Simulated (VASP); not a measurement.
NaAu2:

```
Na Au
1.0
     1.48191    0.85558    7.46920
    -1.48191    0.85558    7.46920
     0.00000   -1.71116    7.46920
Na Au
1 2
Direct
  0.00000 0.00000 0.00000
  0.22296 0.22296 0.22296
  0.77704 0.77704 0.77704
```

The cell was built by a generator and needn't be a form met in nature.

| Item | Value |
| --- | --- |
| Program | VASP 6.6.1 |
| Task | relaxation of cell and atoms |
| Functional | LDA |
| Potentials or basis | VASP PAW LDA potentials, release 64 (Na_pv, Au) |
| Cutoff | 600 eV |
| k mesh | 10 × 10 × 10 |
| Occupations | fermi-dirac, width 0.05 eV |
| Spin | no spin polarisation |

At the start: pressure -7.6 GPa; volume 18.94 Å³/atom.

Task: How do energy, volume and symmetry change on relaxing?

Result: Over 12 steps the energy falls by 46.4 meV/atom and the volume is 17.24 Å³/atom (-9.0 %); space group R-3m (No. 166, to 0.05 Å).

The path:
```csv
step,energy change (eV),largest force (eV/Å),pressure (GPa),volume (Å³)
1,0.0000,0.2176,-7.62,56.82
2,-0.1082,0.2149,4.79,49.73
3,-0.1373,0.0453,-0.02,51.75
4,-0.1372,0.0531,0.19,51.65
5,-0.1385,0.0444,0.22,51.63
6,-0.1391,0.0356,0.26,51.61
7,-0.1392,0.0055,-0.26,51.85
8,-0.1393,0.0180,-0.07,51.75
9,-0.1393,0.0190,-0.04,51.75
10,-0.1393,0.0175,-0.05,51.75
11,-0.1393,0.0090,-0.02,51.73
12,-0.1393,0.0048,-0.01,51.71
```

Final structure:
```xyz
3
Lattice="1.4276 0.8242 7.3253 -1.4276 0.8242 7.3253 0.0000 -1.6484 7.3253" Properties=species:S:1:pos:R:3 pbc="T T T"
Na    0.0000    0.0000    0.0000
Au    0.0000    0.0000    4.9003
Au    0.0000    0.0000   17.0755
```

Timing: the LDA cell relaxation behind this (3 atoms in its input) took 59 min of wall time on one MPI rank of Intel Xeon Platinum 8488C (Sapphire Rapids). Command: `mpirun -np 1 vasp_std > vasp.out`. The host was shared, so the time is rough.
